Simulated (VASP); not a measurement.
A convergence study with VASP on Sn (diamond): one setting is varied, all else stays as given below, so the limit is that of these other settings. The cell's lengths are 1 % over those of the tabulated start and one atom is moved, so it is off equilibrium.

```
Sn
1.0
    0.00000     3.27694     3.27694
    3.27694     0.00000     3.27694
    3.27694     3.27694     0.00000
Sn
2
Direct
  0.00000   0.00000   0.00000
  0.24075   0.25925   0.25925
```

Level of theory: LDA (Ceperley-Alder, Perdew-Zunger), VASP's LDA PAW potentials (set 64) (plane waves; VASP 6.6.1). The tightest run used: 1000 eV cut-off, 8×8×8 Γ-centred mesh, Gaussian smearing of 0.050 eV, potentials Sn_d.

### Question
The settings run are ENCUT = 150; ENCUT = 250; ENCUT = 350; ENCUT = 450; ENCUT = 550; ENCUT = 600; ENCUT = 650; ENCUT = 700; ENCUT = 750; ENCUT = 800; ENCUT = 850; ENCUT = 1000. From which on does the energy per atom stay within 0.001 eV/atom of the tightest run?

### Answer
From ENCUT = 450 on: it is off by 0.0002 there and by no more than 0.001 in any finer run, while ENCUT = 350 is off by 0.0012.
```json
[
 {"setting": "ENCUT = 150", "E (eV/atom)": "-0.4146", "pressure (GPa)": "-195.42", "largest force (eV/Å)": "0.330", "plane waves": "304", "difference judged (eV/atom)": "4.0401"},
 {"setting": "ENCUT = 250", "E (eV/atom)": "-4.4555", "pressure (GPa)": "-1.55", "largest force (eV/Å)": "0.374", "plane waves": "648", "difference judged (eV/atom)": "0.0008"},
 {"setting": "ENCUT = 350", "E (eV/atom)": "-4.4536", "pressure (GPa)": "-1.71", "largest force (eV/Å)": "0.373", "plane waves": "1058", "difference judged (eV/atom)": "0.0012"},
 {"setting": "ENCUT = 450", "E (eV/atom)": "-4.4549", "pressure (GPa)": "-1.37", "largest force (eV/Å)": "0.373", "plane waves": "1540", "difference judged (eV/atom)": "0.0002"},
 {"setting": "ENCUT = 550", "E (eV/atom)": "-4.4547", "pressure (GPa)": "-1.41", "largest force (eV/Å)": "0.373", "plane waves": "2085", "difference judged (eV/atom)": "0.0001"},
 {"setting": "ENCUT = 600", "E (eV/atom)": "-4.4548", "pressure (GPa)": "-1.38", "largest force (eV/Å)": "0.373", "plane waves": "2397", "difference judged (eV/atom)": "0.0001"},
 {"setting": "ENCUT = 650", "E (eV/atom)": "-4.4548", "pressure (GPa)": "-1.37", "largest force (eV/Å)": "0.373", "plane waves": "2689", "difference judged (eV/atom)": "0.0001"},
 {"setting": "ENCUT = 700", "E (eV/atom)": "-4.4548", "pressure (GPa)": "-1.37", "largest force (eV/Å)": "0.373", "plane waves": "2996", "difference judged (eV/atom)": "0.0001"},
 {"setting": "ENCUT = 750", "E (eV/atom)": "-4.4548", "pressure (GPa)": "-1.38", "largest force (eV/Å)": "0.373", "plane waves": "3306", "difference judged (eV/atom)": "0.0001"},
 {"setting": "ENCUT = 800", "E (eV/atom)": "-4.4548", "pressure (GPa)": "-1.38", "largest force (eV/Å)": "0.373", "plane waves": "3695", "difference judged (eV/atom)": "0.0001"},
 {"setting": "ENCUT = 850", "E (eV/atom)": "-4.4548", "pressure (GPa)": "-1.37", "largest force (eV/Å)": "0.373", "plane waves": "3988", "difference judged (eV/atom)": "0.0000"},
 {"setting": "ENCUT = 1000", "E (eV/atom)": "-4.4547", "pressure (GPa)": "-1.37", "largest force (eV/Å)": "0.373", "plane waves": "5092", "difference judged (eV/atom)": "0.0000"}
]
```

The compound is Sn in the diamond structure, grey tin, stable below 13 °C. The cell was not relaxed at this level, atoms are displaced from their ideal sites.
